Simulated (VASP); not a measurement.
OSZICAR of a VASP run on Cu3Au (L1_2):

OSZICAR:
```
       N       E                     dE             d eps       ncg     rms          rms(c)
DAV:   1     0.370573365047E+03    0.37057E+03   -0.20814E+04  1876   0.278E+03
DAV:   2     0.302298768971E+02   -0.34034E+03   -0.33037E+03  1824   0.447E+02
DAV:   3    -0.405971975882E+01   -0.34290E+02   -0.32363E+02  2168   0.182E+02
DAV:   4    -0.519507621691E+01   -0.11354E+01   -0.11290E+01  2510   0.374E+01
DAV:   5    -0.520691485602E+01   -0.11839E-01   -0.11828E-01  2648   0.326E+00    0.149E+01
DAV:   6    -0.367818846923E+01    0.15287E+01   -0.20470E+01  2060   0.102E+02    0.644E+00
DAV:   7    -0.295173670482E+01    0.72645E+00   -0.52119E+00  2248   0.738E+01    0.513E+00
DAV:   8    -0.291316133481E+01    0.38575E-01   -0.30955E-01  2724   0.924E+00    0.317E+00
DAV:   9    -0.290443275428E+01    0.87286E-02   -0.18115E-01  2804   0.106E+01    0.151E+00
DAV:  10    -0.288946622769E+01    0.14967E-01   -0.78110E-02  2958   0.745E+00    0.175E-01
DAV:  11    -0.288995436047E+01   -0.48813E-03   -0.69417E-03  2592   0.997E-01    0.159E-01
DAV:  12    -0.288982765599E+01    0.12670E-03   -0.38965E-04  2750   0.259E-01    0.245E-02
DAV:  13    -0.288982346597E+01    0.41900E-05   -0.83804E-05  2534   0.877E-02    0.771E-03
DAV:  14    -0.288982312543E+01    0.34054E-06   -0.26153E-06  1344   0.194E-02
   1 F= -.28898231E+01 E0= -.28894131E+01  d E =-.288982E+01
       N       E                     dE             d eps       ncg     rms          rms(c)
DAV:   1    -0.109265869679E+02   -0.80368E+01   -0.15211E+02  2058   0.247E+02    0.208E+01
DAV:   2    -0.419717527919E+01    0.67294E+01   -0.48168E+01  1964   0.172E+02    0.554E+00
DAV:   3    -0.326798122350E+01    0.92919E+00   -0.84755E+00  2136   0.719E+01    0.624E+00
DAV:   4    -0.302283082012E+01    0.24515E+00   -0.49996E-01  2602   0.196E+01    0.389E+00
DAV:   5    -0.292689900544E+01    0.95932E-01   -0.30893E-01  2868   0.137E+01    0.143E+00
DAV:   6    -0.291221019849E+01    0.14689E-01   -0.76574E-02  2908   0.560E+00    0.147E-01
DAV:   7    -0.291268530442E+01   -0.47511E-03   -0.68635E-03  2574   0.925E-01    0.548E-02
DAV:   8    -0.291266772641E+01    0.17578E-04   -0.16880E-04  2212   0.239E-01    0.126E-02
DAV:   9    -0.291266644224E+01    0.12842E-05   -0.59241E-06  2010   0.262E-02    0.626E-03
DAV:  10    -0.291266711232E+01   -0.67008E-06   -0.72034E-07   984   0.988E-03
   2 F= -.29126671E+01 E0= -.29126953E+01  d E =-.228440E-01
       N       E                     dE             d eps       ncg     rms          rms(c)
DAV:   1    -0.500845740592E+01   -0.20958E+01   -0.30843E+01  2030   0.989E+01    0.118E+01
DAV:   2    -0.393643480345E+01    0.10720E+01   -0.20500E+01  2002   0.105E+02    0.591E+00
DAV:   3    -0.298109256446E+01    0.95534E+00   -0.48419E+00  2130   0.727E+01    0.179E+00
DAV:   4    -0.298888845867E+01   -0.77959E-02   -0.36388E-01  2058   0.524E+00    0.166E+00
DAV:   5    -0.297704884299E+01    0.11840E-01   -0.14680E-01  2798   0.904E+00    0.898E-01
DAV:   6    -0.296767862677E+01    0.93702E-02   -0.25833E-02  2802   0.376E+00    0.472E-01
DAV:   7    -0.296622335757E+01    0.14553E-02   -0.10605E-02  2798   0.155E+00    0.485E-02
DAV:   8    -0.296626033867E+01   -0.36981E-04   -0.87459E-04  2294   0.313E-01    0.193E-02
DAV:   9    -0.296625712622E+01    0.32124E-05   -0.25663E-05  2332   0.115E-01    0.173E-02
DAV:  10    -0.296625625086E+01    0.87536E-06   -0.66015E-06  1892   0.730E-02
   3 F= -.29662563E+01 E0= -.29661398E+01  d E =-.764331E-01
       N       E                     dE             d eps       ncg     rms          rms(c)
DAV:   1    -0.296843688071E+01   -0.21798E-02   -0.35879E-02  2020   0.351E+00    0.374E-01
DAV:   2    -0.296701610584E+01    0.14208E-02   -0.19224E-02  1952   0.330E+00    0.168E-01
DAV:   3    -0.296627399630E+01    0.74211E-03   -0.44029E-03  2040   0.192E+00    0.755E-02
DAV:   4    -0.296623905527E+01    0.34941E-04   -0.18898E-04  2742   0.212E-01    0.559E-02
DAV:   5    -0.296622031985E+01    0.18735E-04   -0.87048E-05  2870   0.220E-01    0.194E-02
DAV:   6    -0.296621551952E+01    0.48003E-05   -0.15591E-05  2670   0.674E-02    0.887E-03
DAV:   7    -0.296621484687E+01    0.67265E-06   -0.42520E-06  1968   0.333E-02
   4 F= -.29662148E+01 E0= -.29660914E+01  d E =-.763917E-01
```

Problem. Which electronic solver shows in the log?

Solution. It is blocked Davidson (ALGO = Normal, or the opening steps of other solvers). The INCAR had ALGO = Normal.

Problem. Can the final energy be trusted as converged?

Solution. The calculation finished and met its thresholds. It stopped with EDIFF = 1E-6, NELM = 100, NSW = 60 and EDIFFG = -0.02 after 4 ionic steps (optB88-vdW, plane waves, VASP's PBE PAW potentials (set 64)). Energy and stress use the plane-wave basis of the starting cell.

The compound is Cu3Au in the L1_2 structure. This run relaxes it. Symmetry was kept, so distortions that lower it aren't found. The cell grows from 51.26 to 54.06 Å^3 in the run, so the fixed basis no longer quite matches the final cell.
